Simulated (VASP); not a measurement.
A convergence study with VASP on W (bcc): a few settings are varied, all else stays as given below, so the limit is that of these other settings. The cell's lengths are 1 % over those of the tabulated start, so it is off equilibrium.

```yaml
crystal:
  lattice:
    - [-1.59580, 1.59580, 1.59580]
    - [1.59580, -1.59580, 1.59580]
    - [1.59580, 1.59580, -1.59580]
  atoms:
    - { symbol: W, position: [0.00000, 0.00000, 0.00000] }
```

Calculation: PBEsol GGA, VASP's PBE PAW potentials (set 64) (plane waves; VASP). The last row used: ADDGRID = .TRUE., 500 eV cut-off, 18×18×18 Γ-centred mesh, first-order Methfessel-Paxton smearing of 0.10 eV, potentials W_sv.

| setting | E (eV/atom) | pressure (GPa) | plane waves |
|---|---|---|---|
| ADDGRID = unset, ENCUT = 200, PREC = Low | -13.7893 | -17.87 | 116 |
| ADDGRID = unset, ENCUT = 200, PREC = Normal | -13.7880 | -17.87 | 116 |
| ADDGRID = .TRUE., ENCUT = 200, PREC = Normal | -13.7880 | -17.88 | 116 |
| ADDGRID = unset, ENCUT = 200, PREC = Accurate | -13.7862 | -17.87 | 116 |
| ADDGRID = .TRUE., ENCUT = 200, PREC = Accurate | -13.7862 | -17.87 | 116 |
| ADDGRID = unset, ENCUT = 300, PREC = Low | -13.7848 | -11.02 | 202 |
| ADDGRID = unset, ENCUT = 300, PREC = Normal | -13.7835 | -11.03 | 202 |
| ADDGRID = .TRUE., ENCUT = 300, PREC = Normal | -13.7835 | -11.03 | 202 |
| ADDGRID = unset, ENCUT = 300, PREC = Accurate | -13.7835 | -11.03 | 202 |
| ADDGRID = .TRUE., ENCUT = 300, PREC = Accurate | -13.7835 | -11.03 | 202 |
| ADDGRID = unset, ENCUT = 400, PREC = Low | -13.7840 | -10.20 | 321 |
| ADDGRID = unset, ENCUT = 400, PREC = Normal | -13.7827 | -10.21 | 321 |
| ADDGRID = .TRUE., ENCUT = 400, PREC = Normal | -13.7827 | -10.22 | 321 |
| ADDGRID = unset, ENCUT = 400, PREC = Accurate | -13.7827 | -10.22 | 321 |
| ADDGRID = .TRUE., ENCUT = 400, PREC = Accurate | -13.7827 | -10.22 | 321 |
| ADDGRID = unset, ENCUT = 500, PREC = Low | -13.7830 | -10.18 | 426 |
| ADDGRID = unset, ENCUT = 500, PREC = Normal | -13.7825 | -10.20 | 426 |
| ADDGRID = .TRUE., ENCUT = 500, PREC = Normal | -13.7825 | -10.20 | 426 |
| ADDGRID = unset, ENCUT = 500, PREC = Accurate | -13.7825 | -10.20 | 426 |
| ADDGRID = .TRUE., ENCUT = 500, PREC = Accurate | -13.7825 | -10.20 | 426 |

Left out are rungs that failed or repeat a setting and relaxations that didn't move; long series are thinned to 24 rows.

The compound is W in the bcc structure. The cell was not relaxed at this level.
